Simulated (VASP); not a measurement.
Input:

```xyz
5
Lattice="3.7019 0.0000 0.0000 0.0000 3.7019 0.0000 0.0000 0.0000 3.7019" Properties=species:S:1:pos:R:3 pbc="T T T"
Mg     0.0000     0.0000     0.0000
Ni     0.0000     1.8509     1.8509
Ni     1.8509     0.0000     1.8509
Ni     1.8509     1.8509     0.0000
C      1.8509     1.8509     1.8509
```

Calculation: LDA (Ceperley-Alder, Perdew-Zunger), VASP's LDA PAW potentials (set 64) (plane waves; VASP). Settings: 400 eV cut-off, 9×9×9 Γ-centred mesh, Gaussian smearing of 0.20 eV, potentials Mg Ni C.

At this cut-off the stress carries a Pulay error, which pulls relaxed volumes low. Energy and stress use the plane-wave basis of the starting cell. The run has a spin-polarised start.

### Question
The ions, cell shape and volume are relaxed. Which structure does the run end with?

### Answer

```xyz
5
Lattice="3.7275 0.0000 0.0000 0.0000 3.7275 0.0000 0.0000 0.0000 3.7275" Properties=species:S:1:pos:R:3 pbc="T T T"
Mg     0.0000     0.0000     0.0000
Ni     0.0000     1.8637     1.8637
Ni     1.8637     0.0000     1.8637
Ni     1.8637     1.8637     0.0000
C      1.8637     1.8637     1.8637
```
Space group Pm-3m (221), at a tolerance of 0.03 Å. The cell ends with 0.00 μB, on the sites 0.00 0.00 0.00 0.00 0.00 μB.

### Question
How do energy and volume change from the first to the last step?

### Answer
The energy (σ→0) changes by -2.9 meV/atom and the volume by +2.1 %, in 3 ionic steps.

The structure comes from a computed database's MgNi3C entry; how it stands against other phases isn't given here. This run relaxes it. Symmetry was kept, so distortions that lower it aren't found. The run is one of a series of settings (EDIFFG = -0.01, IBRION = 2, ISIF = 3, NSW = 50 against the base run), some of them coarse on purpose.
